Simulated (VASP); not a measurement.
Output of a VASP run:

File OSZICAR:
```
       N       E                     dE             d eps       ncg     rms          rms(c)
DAV:   1     0.144525164026E+03    0.14453E+03   -0.10255E+04   448   0.146E+03
DAV:   2    -0.488870298308E+00   -0.14501E+03   -0.14165E+03   490   0.368E+02
DAV:   3    -0.109106486580E+02   -0.10422E+02   -0.10380E+02   562   0.971E+01
DAV:   4    -0.110843247619E+02   -0.17368E+00   -0.17358E+00   550   0.142E+01
DAV:   5    -0.110881201608E+02   -0.37954E-02   -0.37953E-02   578   0.198E+00    0.354E+00
DAV:   6    -0.103720424626E+02    0.71608E+00   -0.15269E+00   592   0.777E+00    0.281E+00
DAV:   7    -0.103109199492E+02    0.61123E-01   -0.21834E-01   540   0.261E+00    0.171E+00
DAV:   8    -0.103114981328E+02   -0.57818E-03   -0.11061E-02   496   0.116E+00    0.362E-01
DAV:   9    -0.103118484918E+02   -0.35036E-03   -0.12144E-03   574   0.312E-01    0.184E-01
DAV:  10    -0.103123854665E+02   -0.53697E-03   -0.50086E-04   448   0.145E-01    0.557E-02
DAV:  11    -0.103123912187E+02   -0.57522E-05   -0.33730E-05   550   0.713E-02    0.252E-02
DAV:  12    -0.103123941088E+02   -0.28901E-05   -0.12277E-05   472   0.206E-02    0.185E-02
DAV:  13    -0.103123933057E+02    0.80306E-06   -0.16531E-06   580   0.583E-03    0.517E-03
DAV:  14    -0.103123931665E+02    0.13924E-06   -0.22419E-07   458   0.260E-03    0.140E-03
DAV:  15    -0.103123931765E+02   -0.10001E-07   -0.44076E-09   224   0.476E-04
   1 F= -.10312393E+02 E0= -.10312393E+02  d E =-.103124E+02
```

### OUTCAR
```
------------------------ aborting loop because EDIFF is reached ----------------------------------------
  FORCE on cell =-STRESS in cart. coord.  units (eV):
  Direction    XX          YY          ZZ          XY          YZ          ZX
  --------------------------------------------------------------------------------------
  Total        1.3209741      1.3209741      1.3209741      0.0000000      0.0000000      0.0000000
  in kB       33.7919156     33.7919156     33.7919156      0.0000000      0.0000000      0.0000000
  external PRESSURE =      33.7919156 kB  Pullay stress =       0.0000000 kB
  volume of cell :       62.63
      direct lattice vectors                 reciprocal lattice vectors
     0.000000000  3.152008381  3.152008381    -0.158629020  0.158629020  0.158629020
     3.152008381  0.000000000  3.152008381     0.158629020 -0.158629020  0.158629020
     3.152008381  3.152008381  0.000000000     0.158629020  0.158629020 -0.158629020
 POSITION                                       TOTAL-FORCE (eV/Angst)
 -----------------------------------------------------------------------------------
      1.57600      1.57600      1.57600         0.000000      0.000000      0.000000
      4.72801      4.72801      4.72801        -0.000000     -0.000000     -0.000000
      0.00000      0.00000      0.00000        -0.000000      0.000000      0.000000
 -----------------------------------------------------------------------------------
    total drift:                               -0.000000     -0.000000      0.000000
  FREE ENERGIE OF THE ION-ELECTRON SYSTEM (eV)
  ---------------------------------------------------
  free  energy   TOTEN  =       -10.3123931765 eV

  energy  without entropy=      -10.3123931765  energy(sigma->0) =      -10.31239318

 reached required accuracy - stopping structural energy minimisation
```
(Selected blocks of OUTCAR.)

**POSCAR**
```
Na2S
1
    0.0000000000     3.1520083812     3.1520083812
    3.1520083812     0.0000000000     3.1520083812
    3.1520083812     3.1520083812     0.0000000000
Na S
2 1
Direct
  0.2500000000   0.2500000000   0.2500000000
  0.7500000000   0.7500000000   0.7500000000
  1.0000000000   0.0000000000   0.0000000000
```

Q: Write an INCAR and KPOINTS that could have produced this output.

A: This is not unique; one that fits is the input of the run itself, PBEsol GGA, plane waves, VASP's PBE PAW potentials (set 64).

**KPOINTS**
```
Automatic
0
gamma
  6 6 6
```

**INCAR**
```
# general
SYSTEM=Na2S
PREC  =Accurate
ENCUT =480
LREAL =.False.
LASPH =.True.

# electronic loop
EDIFF =1E-7
NELM  =100
ALGO  =Normal

# smearing
ISMEAR=0
SIGMA =0.05

# functional
GGA   =PS

# ions
IBRION=2
NSW   =30
ISIF  =2
EDIFFG=-0.01

# output
LWAVE =.False.
LCHARG=.False.
```

POTCAR, in this order: Na_pv S (PBE.64 set). Program: vasp_std.

The compound is Na2S in the antifluorite structure. This cell was strained or had an atom moved on purpose.
